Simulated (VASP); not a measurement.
These are r2SCAN meta-GGA, VASP's PBE PAW potentials (set 64) (plane waves; VASP) values and carry that method's errors.

VASP input:

INCAR:
```
SYSTEM = SiC(110) slab
PREC = Normal
ENCUT = 450
EDIFF = 1E-5
NELM = 100
ALGO = Normal
LREAL = Auto
LASPH = .TRUE.
ISMEAR = 0
SIGMA = 0.05
METAGGA = R2SCAN
LMIXTAU = .TRUE.
LWAVE = .TRUE.
LCHARG = .FALSE.
NELMIN = 4
LDIPOL = .TRUE.
IDIPOL = 3
DIPOL = 0.5 0.5 0.5
IBRION = 2
ISIF = 2
NSW = 120
EDIFFG = -0.03
```

**POSCAR**
```
SiC(110) slab
1
    5.0469366740     0.0000000000     0.0000000000
   -0.0000000000     5.3248207096     0.0000000000
    0.0000000000     0.0000000000    24.1950375618
Si C
12 12
Direct
  0.0173176373   0.9015274777   0.6566159701
  0.5173176373   0.5984725223   0.6566159701
  0.9999463707   0.4178371381   0.5970661059
  0.4999463707   0.0821628619   0.5970661059
  0.0015697808   0.9148621175   0.5318704901
  0.5015697808   0.5851378825   0.5318704901
  0.0015697808   0.4148621175   0.4681295099
  0.5015697808   0.0851378825   0.4681295099
  0.9999463707   0.9178371381   0.4029338941
  0.4999463707   0.5821628619   0.4029338941
  0.0173176373   0.4015274777   0.3433840299
  0.5173176373   0.0984725223   0.3433840299
  0.3586538357   0.9114171308   0.6587591224
  0.8586538357   0.5885828692   0.6587591224
  0.3724002119   0.4120852740   0.5959974833
  0.8724002119   0.0879147260   0.5959974833
  0.3751121637   0.9159907943   0.5312445355
  0.8751121637   0.5840092057   0.5312445355
  0.3751121637   0.4159907943   0.4687554645
  0.8751121637   0.0840092057   0.4687554645
  0.3724002119   0.9120852740   0.4040025167
  0.8724002119   0.5879147260   0.4040025167
  0.3586538357   0.4114171308   0.3412408776
  0.8586538357   0.0885828692   0.3412408776
```

KPOINTS:
```
Automatic mesh
0
Gamma
4 4 1
0 0 0
```

POTCAR, in this order: Si C (PBE.64 set). Program: vasp_std.

Output

### OUTCAR
```
 ion  position               nearest neighbor table
   1  0.017  0.902  0.657-  13 1.72  14 1.85  16 1.92   3 2.95   4 2.99   2 3.00   2 3.00   5 3.02
                             3 3.11   4 3.13
   2  0.517  0.598  0.657-  14 1.72  13 1.85  15 1.92   4 2.95   3 2.99   1 3.00   1 3.00   6 3.02
                             4 3.11   3 3.13
   3  1.000  0.418  0.597-  16 1.87  15 1.88  14 1.89  18 1.93   1 2.95   2 2.99   5 3.08   4 3.09
                             4 3.09   6 3.10   1 3.11   5 3.11   6 3.11   7 3.12   2 3.13
   4  0.500  0.082  0.597-  15 1.87  16 1.88  13 1.89  17 1.93   2 2.95   1 2.99   6 3.08   3 3.09
                             3 3.09   5 3.10   2 3.11   6 3.11   5 3.11   8 3.12   1 3.13
   5  0.002  0.915  0.532-  18 1.87  20 1.88  17 1.89  16 1.92   1 3.02   6 3.07   6 3.07   7 3.08
                             7 3.08   3 3.08   8 3.09   8 3.09   4 3.10   3 3.11   4 3.11   9 3.12
   6  0.502  0.585  0.532-  17 1.87  19 1.88  18 1.89  15 1.92   2 3.02   5 3.07   5 3.07   8 3.08
                             8 3.08   4 3.08   7 3.09   7 3.09   3 3.10   4 3.11   3 3.11  10 3.12
   7  0.002  0.415  0.468-  20 1.87  18 1.88  19 1.89  22 1.92  11 3.02   8 3.07   8 3.07   5 3.08
                             5 3.08   9 3.08   6 3.09   6 3.09  10 3.10   9 3.11  10 3.11   3 3.12
   8  0.502  0.085  0.468-  19 1.87  17 1.88  20 1.89  21 1.92  12 3.02   7 3.07   7 3.07   6 3.08
                             6 3.08  10 3.08   5 3.09   5 3.09   9 3.10  10 3.11   9 3.11   4 3.12
   9  1.000  0.918  0.403-  22 1.87  21 1.88  24 1.89  20 1.93  11 2.95  12 2.99   7 3.08  10 3.09
                            10 3.09   8 3.10  11 3.11   7 3.11   8 3.11   5 3.12  12 3.13
  10  0.500  0.582  0.403-  21 1.87  22 1.88  23 1.89  19 1.93  12 2.95  11 2.99   8 3.08   9 3.09
                             9 3.09   7 3.10  12 3.11   8 3.11   7 3.11   6 3.12  11 3.13
  11  0.017  0.402  0.343-  23 1.72  24 1.85  22 1.92   9 2.95  10 2.99  12 3.00  12 3.00   7 3.02
                             9 3.11  10 3.13
  12  0.517  0.098  0.343-  24 1.72  23 1.85  21 1.92  10 2.95   9 2.99  11 3.00  11 3.00   8 3.02
                            10 3.11   9 3.13
  13  0.359  0.911  0.659-   1 1.72   2 1.85   4 1.89
  14  0.859  0.589  0.659-   2 1.72   1 1.85   3 1.89
  15  0.372  0.412  0.596-   4 1.87   3 1.88   2 1.92   6 1.92
  16  0.872  0.088  0.596-   3 1.87   4 1.88   1 1.92   5 1.92
  17  0.375  0.916  0.531-   6 1.87   8 1.88   5 1.89   4 1.93
  18  0.875  0.584  0.531-   5 1.87   7 1.88   6 1.89   3 1.93
  19  0.375  0.416  0.469-   8 1.87   6 1.88   7 1.89  10 1.93
  20  0.875  0.084  0.469-   7 1.87   5 1.88   8 1.89   9 1.93
  21  0.372  0.912  0.404-  10 1.87   9 1.88  12 1.92   8 1.92
  22  0.872  0.588  0.404-   9 1.87  10 1.88  11 1.92   7 1.92
  23  0.359  0.411  0.341-  11 1.72  12 1.85  10 1.89
  24  0.859  0.089  0.341-  12 1.72  11 1.85   9 1.89
  LATTYP: Found a simple orthorhombic cell.
 ALAT       =     5.0469366740
 B/A-ratio  =     1.0550599410
 C/A-ratio  =     4.7940045863
 Subroutine PRICEL returns:
 Original cell was already a primitive cell.
 Subroutine GETGRP returns: Found  4 space group operations
The static configuration has the point symmetry C_1 .
 The point group associated with its full space group is C_2v.
The dynamic configuration has the point symmetry C_1 .
 Subroutine INISYM returns: Found  4 space group operations
 Subroutine IBZKPT returns following result:
 Found      9 irreducible k-points:

 Following reciprocal coordinates:
            Coordinates               Weight
  0.000000  0.000000  0.000000      1.000000
  0.250000  0.000000  0.000000      2.000000
  0.500000  0.000000  0.000000      1.000000
  0.000000  0.250000  0.000000      2.000000
  0.250000  0.250000  0.000000      4.000000
  0.500000  0.250000  0.000000      2.000000
  0.000000  0.500000  0.000000      1.000000
  0.250000  0.500000  0.000000      2.000000
  0.500000  0.500000  0.000000      1.000000
   k-points           NKPTS =      9   k-points in BZ     NKDIM =      9   number of bands    NBANDS=     61
   number of dos      NEDOS =    301   number of ions     NIONS =     24
   total plane-waves  NPLWV =  98784
   dimension x,y,z NGX =    28 NGY =   28 NGZ =  126
   dimension x,y,z NGXF=    56 NGYF=   56 NGZF=  252
   ions per type =              12  12
   PREC   = normal    normal or accurate (medium, high low for compatibility)
   ISTART =      0    job   : 0-new  1-cont  2-samecut
   ICHARG =      2    charge: 1-file 2-atom 10-const
   ISPIN  =      1    spin polarized calculation?
   LNONCOLLINEAR =      F non collinear calculations
   LSORBIT =      F    spin-orbit coupling
   INIWAV =      1    electr: 0-lowe 1-rand  2-diag
...
```

File OSZICAR:
```
...
DAV:   5    -0.222277728927E+03    0.10436E-02   -0.13640E-04  1144   0.856E-02    0.737E-03
DAV:   6    -0.222277880999E+03   -0.15207E-03   -0.20507E-05   838   0.254E-02    0.465E-03
DAV:   7    -0.222277924864E+03   -0.43865E-04   -0.16237E-05   754   0.252E-02    0.174E-03
DAV:   8    -0.222277834790E+03    0.90074E-04   -0.10372E-05   738   0.210E-02    0.907E-04
DAV:   9    -0.222277939315E+03   -0.10453E-03   -0.39798E-06   676   0.130E-02    0.611E-04
DAV:  10    -0.222277907609E+03    0.31706E-04   -0.27188E-06   666   0.107E-02    0.311E-04
DAV:  11    -0.222277944921E+03   -0.37311E-04   -0.98860E-07   676   0.683E-03    0.254E-04
DAV:  12    -0.222277902385E+03    0.42536E-04   -0.10250E-06   666   0.636E-03    0.187E-04
DAV:  13    -0.222277916632E+03   -0.14247E-04   -0.86447E-07   666   0.615E-03    0.146E-04
DAV:  14    -0.222277866396E+03    0.50236E-04   -0.16551E-06   666   0.854E-03    0.127E-04
DAV:  15    -0.222277864924E+03    0.14713E-05   -0.34958E-07   662   0.371E-03
  13 F= -.22227786E+03 E0= -.22227786E+03  d E =-.627012E-02
       N       E                     dE             d eps       ncg     rms          rms(c)
DAV:   1    -0.222279259486E+03   -0.13931E-02   -0.18934E-01  1098   0.181E+00    0.119E-01
DAV:   2    -0.222280026815E+03   -0.76733E-03   -0.52118E-03  1372   0.279E-01    0.688E-02
DAV:   3    -0.222279078793E+03    0.94802E-03   -0.59117E-04  1184   0.134E-01    0.514E-02
DAV:   4    -0.222280233272E+03   -0.11545E-02   -0.20997E-04  1176   0.844E-02    0.291E-02
DAV:   5    -0.222279882835E+03    0.35044E-03   -0.25651E-04  1131   0.975E-02    0.104E-02
DAV:   6    -0.222279901141E+03   -0.18306E-04   -0.10344E-04  1188   0.579E-02    0.596E-03
DAV:   7    -0.222279715411E+03    0.18573E-03   -0.18885E-05   786   0.279E-02    0.277E-03
DAV:   8    -0.222279875558E+03   -0.16015E-03   -0.17210E-05   844   0.245E-02    0.121E-03
DAV:   9    -0.222279801848E+03    0.73710E-04   -0.69698E-06   666   0.162E-02    0.111E-03
DAV:  10    -0.222279802063E+03   -0.21466E-06   -0.53256E-06   666   0.135E-02
  14 F= -.22227980E+03 E0= -.22227980E+03  d E =-.193714E-02
       N       E                     dE             d eps       ncg     rms          rms(c)
DAV:   1    -0.222279944988E+03   -0.14314E-03   -0.34002E-02  1098   0.767E-01    0.508E-02
DAV:   2    -0.222280192363E+03   -0.24738E-03   -0.10209E-03  1316   0.126E-01    0.290E-02
DAV:   3    -0.222279673505E+03    0.51886E-03   -0.12532E-04  1184   0.622E-02    0.218E-02
DAV:   4    -0.222280152019E+03   -0.47851E-03   -0.46936E-05  1048   0.408E-02    0.123E-02
DAV:   5    -0.222280194030E+03   -0.42011E-04   -0.54046E-05   929   0.461E-02    0.412E-03
DAV:   6    -0.222280081545E+03    0.11249E-03   -0.29846E-05   846   0.332E-02    0.242E-03
DAV:   7    -0.222280033980E+03    0.47565E-04   -0.67091E-06   694   0.168E-02    0.116E-03
DAV:   8    -0.222280146711E+03   -0.11273E-03   -0.48496E-06   666   0.147E-02    0.592E-04
DAV:   9    -0.222279994956E+03    0.15175E-03   -0.32287E-06   666   0.115E-02    0.543E-04
DAV:  10    -0.222280023228E+03   -0.28272E-04   -0.19602E-06   666   0.894E-03    0.343E-04
DAV:  11    -0.222280033669E+03   -0.10441E-04   -0.51571E-07   654   0.476E-03    0.259E-04
DAV:  12    -0.222280026365E+03    0.73045E-05   -0.87660E-07   642   0.633E-03
  15 F= -.22228003E+03 E0= -.22228003E+03  d E =-.216144E-02
       N       E                     dE             d eps       ncg     rms          rms(c)
DAV:   1    -0.222280505917E+03   -0.47225E-03   -0.28440E-01  1098   0.220E+00    0.145E-01
DAV:   2    -0.222281370164E+03   -0.86425E-03   -0.61177E-03  1301   0.309E-01    0.729E-02
DAV:   3    -0.222280736814E+03    0.63335E-03   -0.82822E-04  1169   0.165E-01    0.497E-02
DAV:   4    -0.222282274706E+03   -0.15379E-02   -0.54112E-04  1098   0.132E-01    0.226E-02
DAV:   5    -0.222281238562E+03    0.10361E-02   -0.34882E-04  1116   0.128E-01    0.110E-02
DAV:   6    -0.222281106175E+03    0.13239E-03   -0.96353E-05  1176   0.534E-02    0.536E-03
DAV:   7    -0.222281032306E+03    0.73870E-04   -0.26173E-05   772   0.296E-02    0.234E-03
DAV:   8    -0.222281162709E+03   -0.13040E-03   -0.20280E-05   754   0.249E-02    0.998E-04
DAV:   9    -0.222281106211E+03    0.56498E-04   -0.68601E-06   694   0.153E-02    0.711E-04
DAV:  10    -0.222281099447E+03    0.67639E-05   -0.33405E-06   666   0.112E-02
  16 F= -.22228110E+03 E0= -.22228110E+03  d E =-.107308E-02
       N       E                     dE             d eps       ncg     rms          rms(c)
DAV:   1    -0.222281087069E+03    0.19141E-04   -0.19557E-03  1098   0.183E-01    0.122E-02
DAV:   2    -0.222280993374E+03    0.93695E-04   -0.89470E-05  1105   0.449E-02    0.588E-03
DAV:   3    -0.222281103384E+03   -0.11001E-03   -0.15782E-05   746   0.237E-02    0.379E-03
DAV:   4    -0.222280986100E+03    0.11728E-03   -0.49447E-05   898   0.372E-02    0.131E-03
DAV:   5    -0.222281080306E+03   -0.94207E-04   -0.43486E-06   819   0.146E-02    0.840E-04
DAV:   6    -0.222281053908E+03    0.26399E-04   -0.16538E-06   686   0.806E-03    0.585E-04
DAV:   7    -0.222281104155E+03   -0.50247E-04   -0.18250E-06   666   0.967E-03    0.322E-04
DAV:   8    -0.222281053506E+03    0.50648E-04   -0.15712E-06   666   0.835E-03    0.174E-04
DAV:   9    -0.222281059572E+03   -0.60651E-05   -0.51064E-07   652   0.463E-03
  17 F= -.22228106E+03 E0= -.22228106E+03  d E =-.103321E-02
       N       E                     dE             d eps       ncg     rms          rms(c)
DAV:   1    -0.222281197300E+03   -0.14379E-03   -0.15169E-01  1098   0.163E+00    0.110E-01
DAV:   2    -0.222281920973E+03   -0.72367E-03   -0.30490E-03  1237   0.233E-01    0.467E-02
DAV:   3    -0.222281326197E+03    0.59478E-03   -0.59494E-04  1121   0.141E-01    0.311E-02
DAV:   4    -0.222282877584E+03   -0.15514E-02   -0.35425E-04  1098   0.118E-01    0.154E-02
DAV:   5    -0.222281309043E+03    0.15685E-02   -0.22958E-04  1124   0.111E-01    0.859E-03
DAV:   6    -0.222281564794E+03   -0.25575E-03   -0.48747E-05  1018   0.374E-02    0.408E-03
DAV:   7    -0.222281405006E+03    0.15979E-03   -0.19024E-05   746   0.261E-02    0.135E-03
DAV:   8    -0.222281486262E+03   -0.81256E-04   -0.13234E-05   746   0.220E-02    0.709E-04
DAV:   9    -0.222281450721E+03    0.35541E-04   -0.37756E-06   686   0.122E-02    0.542E-04
DAV:  10    -0.222281491527E+03   -0.40805E-04   -0.22935E-06   666   0.977E-03    0.293E-04
DAV:  11    -0.222281469259E+03    0.22267E-04   -0.12736E-06   666   0.778E-03    0.206E-04
DAV:  12    -0.222281500310E+03   -0.31050E-04   -0.10920E-06   666   0.669E-03    0.137E-04
DAV:  13    -0.222281519354E+03   -0.19044E-04   -0.10126E-06   658   0.672E-03    0.112E-04
DAV:  14    -0.222281535078E+03   -0.15725E-04   -0.46513E-07   634   0.432E-03    0.117E-04
DAV:  15    -0.222281525952E+03    0.91263E-05   -0.50603E-07   634   0.473E-03
  18 F= -.22228153E+03 E0= -.22228153E+03  d E =-.466380E-03
       N       E                     dE             d eps       ncg     rms          rms(c)
DAV:   1    -0.222281538597E+03   -0.35190E-05   -0.21354E-03  1098   0.193E-01    0.132E-02
DAV:   2    -0.222281394649E+03    0.14395E-03   -0.87894E-05  1113   0.452E-02    0.554E-03
DAV:   3    -0.222281468222E+03   -0.73573E-04   -0.19535E-05   754   0.256E-02    0.341E-03
DAV:   4    -0.222281362369E+03    0.10585E-03   -0.33602E-05   834   0.329E-02    0.132E-03
DAV:   5    -0.222281483838E+03   -0.12147E-03   -0.56863E-06   702   0.164E-02    0.913E-04
DAV:   6    -0.222281470323E+03    0.13516E-04   -0.20078E-06   666   0.866E-03    0.712E-04
DAV:   7    -0.222281542884E+03   -0.72561E-04   -0.23240E-06   666   0.108E-02    0.297E-04
DAV:   8    -0.222281411973E+03    0.13091E-03   -0.24258E-06   666   0.110E-02    0.148E-04
DAV:   9    -0.222281458265E+03   -0.46292E-04   -0.67079E-07   634   0.556E-03    0.148E-04
DAV:  10    -0.222281458657E+03   -0.39256E-06   -0.85246E-08   620   0.201E-03
  19 F= -.22228146E+03 E0= -.22228146E+03  d E =-.399086E-03
```

**OUTCAR**
```
------------------------ aborting loop because EDIFF is reached ----------------------------------------
  FORCE on cell =-STRESS in cart. coord.  units (eV):
  Direction    XX          YY          ZZ          XY          YZ          ZX
  --------------------------------------------------------------------------------------
  Total        4.8494170      6.0385036     -0.3708535      0.0000000      0.0000000      0.0000000
  in kB       11.9492588     14.8792406     -0.9138056      0.0000000      0.0000000      0.0000000
  external PRESSURE =       8.6382313 kB  Pullay stress =       0.0000000 kB
  volume of cell :      650.22
      direct lattice vectors                 reciprocal lattice vectors
     5.046936674  0.000000000  0.000000000     0.198139994  0.000000000  0.000000000
     0.000000000  5.324820710  0.000000000     0.000000000  0.187799750  0.000000000
     0.000000000  0.000000000 24.195037562     0.000000000  0.000000000  0.041330789
 POSITION                                       TOTAL-FORCE (eV/Angst)
 -----------------------------------------------------------------------------------
      0.09077      4.70873     15.72772         0.002427      0.003231     -0.002839
      2.61423      3.27850     15.72772         0.002427     -0.003231     -0.002839
      5.03383      2.21265     14.45408         0.000542     -0.000971     -0.026782
      2.51036      0.44976     14.45408         0.000542      0.000971     -0.026782
      0.00366      4.87588     12.85803         0.007274      0.012589     -0.009003
      2.52713      3.11135     12.85803         0.007274     -0.012589     -0.009003
      0.00366      2.21347     11.33701         0.007274      0.012589      0.009003
      2.52713      0.44894     11.33701         0.007274     -0.012589      0.009003
      5.03383      4.87507      9.74096         0.000542     -0.000971      0.026782
      2.51036      3.11217      9.74096         0.000542      0.000971      0.026782
      0.09077      2.04632      8.46732         0.002427      0.003231      0.002839
      2.61423      0.61609      8.46732         0.002427     -0.003231      0.002839
      1.82134      4.86085     15.90247        -0.012390     -0.018862      0.005716
      4.34480      3.12639     15.90247        -0.012390      0.018862      0.005716
      1.87465      2.20351     14.42215         0.000344     -0.002458     -0.003084
      4.39811      0.45890     14.42215         0.000344      0.002458     -0.003084
      1.90050      4.88965     12.86713         0.001804     -0.010521      0.015911
      4.42397      3.09758     12.86713         0.001804      0.010521      0.015911
      1.90050      2.22724     11.32791         0.001804     -0.010521     -0.015911
      4.42397      0.43517     11.32791         0.001804      0.010521     -0.015911
      1.87465      4.86592      9.77288         0.000344     -0.002458      0.003084
      4.39811      3.12131      9.77288         0.000344      0.002458      0.003084
      1.82134      2.19843      8.29256        -0.012390     -0.018862     -0.005716
      4.34480      0.46398      8.29256        -0.012390      0.018862     -0.005716
 -----------------------------------------------------------------------------------
    total drift:                               -0.050599     -0.000000     -0.000001
  FREE ENERGIE OF THE ION-ELECTRON SYSTEM (eV)
  ---------------------------------------------------
  free  energy   TOTEN  =      -222.2814586571 eV

  energy  without entropy=     -222.2814586571  energy(sigma->0) =     -222.28145866

 reached required accuracy - stopping structural energy minimisation
```
(Selected blocks of OUTCAR.)

### CONTCAR
```
SiC(110) slab
   1.00000000000000
     5.0469366740000003    0.0000000000000000    0.0000000000000000
     0.0000000000000000    5.3248207096000000    0.0000000000000000
     0.0000000000000000    0.0000000000000000   24.1950375617999995
  Si              C
    12    12
Direct
     0.0179843161990119    0.8842984625740893    0.6500389299651153
     0.5179843161990121    0.6157015374259107    0.6500389299651153
     0.9974036742927203    0.4155360439800997    0.5973985913328786
     0.4974036742927205    0.0844639560199004    0.5973985913328786
     0.0007255335877700    0.9156887580233456    0.5314325120967619
     0.5007255335877702    0.5843112419766544    0.5314325120967619
     0.0007255335877700    0.4156887580233455    0.4685674879032378
     0.5007255335877702    0.0843112419766544    0.4685674879032378
     0.9974036742927203    0.9155360439800996    0.4026014086671214
     0.4974036742927205    0.5844639560199004    0.4026014086671214
     0.0179843161990119    0.3842984625740891    0.3499610700348849
     0.5179843161990121    0.1157015374259109    0.3499610700348849
     0.3608793601397307    0.9128655117930887    0.6572617703443291
     0.8608793601397303    0.5871344882069113    0.6572617703443291
     0.3714423133638654    0.4138186246441136    0.5960789530553153
     0.8714423133638650    0.0861813753558864    0.5960789530553153
     0.3765648025169038    0.9182754176656373    0.5318085634552228
     0.8765648025169037    0.5817245823343627    0.5318085634552228
     0.3765648025169038    0.4182754176656373    0.4681914365447773
     0.8765648025169037    0.0817245823343628    0.4681914365447773
     0.3714423133638654    0.9138186246441135    0.4039210469446846
     0.8714423133638650    0.5861813753558865    0.4039210469446846
     0.3608793601397307    0.4128655117930887    0.3427382296556710
     0.8608793601397303    0.0871344882069114    0.3427382296556710
```

At this cut-off the stress carries a Pulay error, which pulls relaxed volumes low.

The cell is a thin slab with vacuum, built from SiC (wurtzite, the rare 2H polytype): (110) face.
